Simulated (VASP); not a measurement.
# Mg32S31 (a cell with a defect) in VASP: single point with PBEsol

Aim: the single point of Mg32S31 (a cell with a defect) with PBEsol.

Everything below comes from runs of VASP 6.6.1. Logs are shortened: lines on timing, memory, paths and dates and some standing lists are left out, and cuts for length are marked.

## Step 1: The cell of the first run

The cell holds a defect, 63 atoms: a = 11.303 Å, b = 11.303 Å, c = 11.303 Å, α = 90.00°, β = 90.00°, γ = 90.00°.

## Step 2: Single point, PBEsol

Input file INCAR:

```
SYSTEM = Mg32S31
PREC = Accurate
ENCUT = 520
EDIFF = 1E-6
ISMEAR = -1
SIGMA = 0.05
LREAL = Auto
LASPH = .True.
NELM = 120
ALGO = Normal
ISIF = 2
LWAVE = .False.
LCHARG = .False.
GGA = PS
NBANDS = 162
NELECT = 248.0
ISYM = 0
GGA_COMPAT = .False.
```

Input file KPOINTS:

```
Automatic mesh
0
Gamma
  1 1 1
  0.25 0.25 0.25
```

Input file POSCAR:

```
Mg32S31
1.0
   11.3030650000      0.0000000000      0.0000000000
    0.0000000000     11.3030650000      0.0000000000
    0.0000000000      0.0000000000     11.3030650000
Mg S
32 31
Direct
    0.0004180000      0.0006280000      0.0003430000
    0.0025040000      0.0028310000      0.4996350000
    0.0027710000      0.5000450000      0.0022270000
    0.0035590000      0.4998430000      0.4995380000
    0.4999440000      0.0027780000      0.0023640000
    0.4997340000      0.0037760000      0.4994230000
    0.4995340000      0.4997610000      0.0034420000
    0.4683900000      0.4685990000      0.4680750000
    0.2494550000      0.2494460000      0.0002890000
    0.2473430000      0.2475040000      0.4995420000
    0.2474670000      0.7503510000      0.0021960000
    0.2462410000      0.7504280000      0.4994790000
    0.7501190000      0.2476030000      0.0022940000
    0.7501590000      0.2464890000      0.4996100000
    0.7502900000      0.7503960000      0.0037020000
    0.7814780000      0.7816760000      0.4680920000
    0.2493980000      0.0006110000      0.2492080000
    0.2473500000      0.0026500000      0.7498400000
    0.2472870000      0.4999090000      0.2472170000
    0.2463100000      0.4999710000      0.7499060000
    0.7500700000      0.0028130000      0.2472650000
    0.7503370000      0.0039720000      0.7500590000
    0.7502150000      0.4997160000      0.2459640000
    0.7812470000      0.4689580000      0.7814170000
    0.0004320000      0.2496400000      0.2491520000
    0.0025780000      0.2477210000      0.7499400000
    0.0026580000      0.7502020000      0.2471770000
    0.0035980000      0.7505270000      0.7499830000
    0.4997800000      0.2475000000      0.2472180000
    0.4994950000      0.2464160000      0.7499360000
    0.4995190000      0.7502890000      0.2459060000
    0.4688530000      0.7817500000      0.7812610000
    0.1249650000      0.1251320000      0.1248410000
    0.1249940000      0.1252640000      0.6248150000
    0.1251610000      0.6251940000      0.1247410000
    0.1249050000      0.6252550000      0.6247700000
    0.6250330000      0.1252750000      0.1248310000
    0.6249360000      0.1251650000      0.6248540000
    0.6249210000      0.6250260000      0.1247860000
    0.3747440000      0.3749130000      0.1261770000
    0.3729130000      0.3732020000      0.6277540000
    0.3748510000      0.8754440000      0.1234080000
    0.3730610000      0.8771390000      0.6216970000
    0.8752880000      0.3750960000      0.1233370000
    0.8768640000      0.3732810000      0.6218570000
    0.8752030000      0.8753930000      0.1263260000
    0.8769860000      0.8773210000      0.6278620000
    0.3748330000      0.1263970000      0.3746280000
    0.3748360000      0.1237610000      0.8749680000
    0.3728930000      0.6282490000      0.3727510000
    0.3730550000      0.6221440000      0.8766880000
    0.8751530000      0.1240290000      0.3747080000
    0.8752950000      0.1265730000      0.8750430000
    0.8769830000      0.6219770000      0.3726820000
    0.8771390000      0.6284500000      0.8770060000
    0.1261920000      0.3749780000      0.3746560000
    0.1239440000      0.3750370000      0.8749650000
    0.1236860000      0.8753950000      0.3746740000
    0.1262310000      0.8754010000      0.8749800000
    0.6280830000      0.3731140000      0.3727950000
    0.6217350000      0.3730710000      0.8767720000
    0.6217670000      0.8771140000      0.3725860000
    0.6284030000      0.8773550000      0.8770420000
```

Potentials or basis: VASP PAW PBE potentials, release 64 (Mg, S).

Command:

```console
$ cat potpaw_PBE.64/Mg/POTCAR potpaw_PBE.64/S/POTCAR > POTCAR
$ mpirun -np 1 vasp_std > vasp.out
```

OUTCAR:

```text
SYSTEM = Mg32S31
   PREC = Accurate
   ENCUT = 520
   EDIFF = 1E-6
   ISMEAR = -1
   LREAL = Auto
   LASPH = .True.
   NELM = 120
   ISIF = 2
   GGA = PS
   NELECT = 248.0
   ISYM = 0

 ion  position               nearest neighbor table
   1  0.000  0.001  0.000-  33 2.44  53 2.46  59 2.46  46 2.46
   2  0.003  0.003  0.500-  34 2.42  52 2.44  58 2.44  47 2.48  16 3.55
   3  0.003  0.500  0.002-  35 2.42  57 2.44  44 2.44  55 2.48  24 3.55
   4  0.004  0.500  0.500-  36 2.43  56 2.43  54 2.45  45 2.45
   5  0.500  0.003  0.002-  37 2.42  42 2.44  49 2.44  63 2.47  32 3.55
   6  0.500  0.004  0.499-  38 2.43  48 2.43  62 2.45  43 2.45
   7  0.500  0.500  0.003-  39 2.43  40 2.43  61 2.45  51 2.45
   8  0.468  0.469  0.468-  50 2.36  60 2.36  41 2.36  19 3.55  29 3.55  10 3.55
   9  0.249  0.249  0.000-  33 2.44  49 2.46  57 2.46  40 2.46
  10  0.247  0.248  0.500-  34 2.41  56 2.44  48 2.44  41 2.48   8 3.55
  11  0.247  0.750  0.002-  35 2.41  59 2.44  42 2.44  51 2.48  32 3.55
  12  0.246  0.750  0.499-  36 2.43  58 2.43  50 2.45  43 2.45
  13  0.750  0.248  0.002-  37 2.41  53 2.44  44 2.44  61 2.48  24 3.55
  14  0.750  0.246  0.500-  38 2.43  52 2.43  60 2.45  45 2.45
  15  0.750  0.750  0.004-  39 2.43  46 2.43  55 2.45  63 2.45
  16  0.781  0.782  0.468-  54 2.36  62 2.36  47 2.37  21 3.55  27 3.55   2 3.55
  17  0.249  0.001  0.249-  33 2.44  58 2.46  42 2.46  48 2.46
[... 44 lines left out ...]
  62  0.622  0.877  0.373-  16 2.36   6 2.45  31 2.45  21 2.48
  63  0.628  0.877  0.877-  32 2.36  15 2.45  22 2.45   5 2.47

IMPORTANT INFORMATION: All symmetrisations will be switched off!
NOSYMM: (Re-)initialisation of all symmetry stuff for point group C_1.

----------------------------------------------------------------------------------------

                                     Primitive cell

  volume of cell :    1444.0714

  direct lattice vectors                    reciprocal lattice vectors
    11.303065000  0.000000000  0.000000000     0.088471578  0.000000000  0.000000000
     0.000000000 11.303065000  0.000000000     0.000000000  0.088471578  0.000000000
     0.000000000  0.000000000 11.303065000     0.000000000  0.000000000  0.088471578

  length of vectors
    11.303065000 11.303065000 11.303065000     0.088471578  0.088471578  0.088471578

  position of ions in fractional coordinates (direct lattice)
     0.000418000  0.000628000  0.000343000
     0.002504000  0.002831000  0.499635000
     0.002771000  0.500045000  0.002227000
     0.003559000  0.499843000  0.499538000
     0.499944000  0.002778000  0.002364000
     0.499734000  0.003776000  0.499423000
[... 55 lines left out ...]
     0.621767000  0.877114000  0.372586000
     0.628403000  0.877355000  0.877042000

  ion indices of the primitive-cell ions
   primitive index   ion index
[... 121 lines left out ...]
   ISYM   =      0    0-nonsym 1-usesym 2-fastsym
   POTIM  = 0.5000    time-step for ionic-motion
   TEBEG  =    0.0;   TEEND  =   0.0 temperature during run
   PSTRESS=    0.0 pullay stress
   NELECT =     248.0000    total number of electrons
   NUPDOWN=      -1.0000    fix difference up-down
   EMIN   =  10.00;   EMAX   =-10.00  energy-range for DOS
   EFERMI =   0.00;   METHOD = LEGACY
   ISMEAR =    -1;   SIGMA  =   0.05  broadening in eV -4-tet -1-fermi 0-gaus
   EFERMI_NEDOS =   21; number of points for ismear=-14 and -15
   IALGO  =     38    algorithm
   IMIX   =      4    mixing-type and parameters
     AMIX     =   0.40;   BMIX     =  1.00
     AMIX_MAG =   1.60;   BMIX_MAG =  1.00
  volume/ion in A,a.u.               =      22.92       154.68
  Fermi-wavevector in a.u.,A,eV,Ry     =   0.909974  1.719602 11.266350  0.828053
  Thomas-Fermi vector in A             =   2.034082
   LORBIT       =      0    0 simple, 1 ext, 2 COOP (PROOUT), +10 PAW based schemes
   GGA     = PS    functional components
   LHFCALC =     F    Hartree Fock is set to
   AEXX    =    0.0000 exact exchange contribution
   IVDW    =     0    specifies the selected vdW correction
   LEPSILON=     F    determine dielectric tensor
   LRPA    =     F    only Hartree local field effects (RPA)
 non-spin polarized calculation
  energy-cutoff  :      520.00
  volume of cell :     1444.07
 maximum number of plane-waves:     38877
   NGX = 43   NGY = 43   NGZ = 43

 number of electron     247.9999974 magnetization

 Free energy of the ion-electron system (eV)
  ---------------------------------------------------
  ext. energy  EPLUGINS =         0.00000000
  ---------------------------------------------------
  free energy    TOTEN  =      -282.90912296 eV

  energy without entropy =     -282.90912296  energy(sigma->0) =     -282.90912296

 E-fermi :   2.1515     XC(G=0):  -8.4403

 val. band max:        0.8706623185   @ k =   0.2500  -0.2500   0.2500
 cond. band min:       4.3253785980   @ k =   0.2500   0.2500   0.2500
 fundamental gap:      3.4547162795
 Fermi energy:         2.1515043567

 k-point     1 :       0.2500    0.2500    0.2500
  band No.  band energies     occupation
      1     -10.2751      2.00000
      2     -10.0925      2.00000
      3     -10.0923      2.00000
      4     -10.0453      2.00000
      5      -9.9286      2.00000
      6      -9.9283      2.00000
[... 545 lines left out ...]
    135       5.7359      0.00000
    136       6.0031      0.00000
 [bands above 136 left out]

------------------------ aborting loop because EDIFF is reached ----------------------------------------

  FORCE on cell =-STRESS in cart. coord.  units (eV):
  Direction    XX          YY          ZZ          XY          YZ          ZX
  --------------------------------------------------------------------------------------
  -------------------------------------------------------------------------------------
  Total       -7.6478068     -7.6465366     -7.6525128     -0.1252885     -0.1093599     -0.1087833
  in kB       -8.4851361     -8.4837269     -8.4903574     -0.1390059     -0.1213333     -0.1206935
  external PRESSURE =      -8.4864068 kB  Pullay stress =       0.0000000 kB

 VOLUME and BASIS-vectors are now :
 -----------------------------------------------------------------------------
  energy-cutoff  :      520.00
  volume of cell :     1444.07
      direct lattice vectors                 reciprocal lattice vectors
    11.303065000  0.000000000  0.000000000     0.088471578  0.000000000  0.000000000
     0.000000000 11.303065000  0.000000000     0.000000000  0.088471578  0.000000000
     0.000000000  0.000000000 11.303065000     0.000000000  0.000000000  0.088471578

 POSITION                                       TOTAL-FORCE (eV/Angst)
 -----------------------------------------------------------------------------------
      0.00472      0.00710      0.00388         0.006923      0.006585      0.005934
      0.02830      0.03200      5.64741         0.007370      0.005039     -0.003066
      0.03132      5.65204      0.02517         0.003320     -0.002083      0.006404
      0.04023      5.64976      5.64631         0.004372      0.004584      0.003835
      5.65090      0.03140      0.02672        -0.003584      0.006574      0.005104
      5.64853      0.04268      5.64501         0.004321      0.004783      0.005949
[... 55 lines left out ...]
      7.02787      9.91408      4.21136        -0.002315      0.001261     -0.000745
      7.10288      9.91680      9.91326        -0.003722     -0.004717     -0.006306
 -----------------------------------------------------------------------------------
    total drift:                                0.005753     -0.011782      0.010010

  FREE ENERGIE OF THE ION-ELECTRON SYSTEM (eV)
  ---------------------------------------------------
  free  energy   TOTEN  =      -282.9091229645 eV

  energy  without entropy=     -282.9091229644  energy(sigma->0) =     -282.90912296
```

Run time: 46 min. Hardware: 1 thread of Intel Xeon Platinum 8375C at 2.90GHz (Ice Lake), shared host; peak memory 1.4 GiB.

What came out:

```yaml
Free_energy: -282.9091 eV
Largest_force: 0.020 eV/Å
```

Forces in eV/Å, atoms in the order of the input:
```
Mg   0.007  0.007  0.006
Mg   0.007  0.005 -0.003
Mg   0.003 -0.002  0.006
Mg   0.004  0.005  0.004
Mg  -0.004  0.007  0.005
Mg   0.004  0.005  0.006
Mg   0.005  0.005  0.004
Mg  -0.007 -0.008 -0.004
Mg   0.000  0.002  0.005
Mg   0.001  0.002 -0.003
Mg  -0.001  0.006  0.006
Mg   0.002  0.001  0.005
Mg   0.006  0.003  0.005
Mg   0.002  0.002  0.004
Mg   0.002  0.003  0.007
Mg   0.012  0.013 -0.003
Mg   0.002  0.006  0.001
Mg   0.002  0.006  0.007
Mg   0.001 -0.001  0.000
Mg   0.000  0.004  0.002
Mg   0.007  0.005  0.002
Mg   0.002  0.007  0.003
Mg   0.002  0.005  0.002
Mg   0.015 -0.010  0.009
Mg   0.005  0.001  0.001
Mg   0.004  0.001  0.007
Mg   0.003  0.007  0.003
Mg   0.005  0.001  0.002
Mg  -0.002  0.002  0.000
Mg   0.005  0.002  0.002
Mg   0.006  0.003  0.002
Mg  -0.010  0.010  0.014
S   -0.003 -0.003 -0.003
S   -0.004 -0.008  0.001
S   -0.005 -0.001 -0.001
S   -0.002 -0.006 -0.001
S   -0.001 -0.005 -0.003
S   -0.002 -0.006 -0.005
S   -0.003 -0.001 -0.004
S   -0.006 -0.006 -0.001
S   -0.005 -0.009  0.004
S   -0.008 -0.002 -0.004
S   -0.005  0.001 -0.007
S    0.000 -0.008 -0.004
S    0.001 -0.003 -0.005
S    0.000  0.000 -0.002
S   -0.003 -0.006 -0.006
S   -0.008  0.001 -0.007
S   -0.007 -0.005 -0.001
S   -0.008  0.007 -0.007
S    0.000 -0.003  0.001
S   -0.001 -0.007 -0.009
S    0.000 -0.002 -0.003
S    0.003 -0.005 -0.005
S   -0.004 -0.002 -0.006
S    0.000 -0.006 -0.007
S   -0.008 -0.007 -0.001
S   -0.007  0.000 -0.007
S    0.001  0.001 -0.001
S    0.006 -0.007 -0.009
S   -0.006 -0.003  0.002
S   -0.002  0.001 -0.001
S   -0.004 -0.005 -0.006
```

Levels at points of the mesh, in eV from the Fermi level:
| k point | band 120 | band 121 | band 122 | band 123 | band 124 | band 125 | band 126 | band 127 | band 128 | band 129 |
| --- | --- | --- | --- | --- | --- | --- | --- | --- | --- | --- |
| (0.25, 0.25, 0.25) | -1.38 | -1.37 | -1.37 | -1.28 | -1.28 | 2.17 | 2.50 | 3.07 | 3.08 | 3.08 |

Caveat: the k points lie up to 0.56 Å⁻¹ apart; the cell carries a net charge on a neutralising background, which shifts energy and pressure; the cell is charged against a uniform background, so pressure and absolute levels hang on convention; the PAW data sets were made with another functional, which shifts forces and pressure a little.
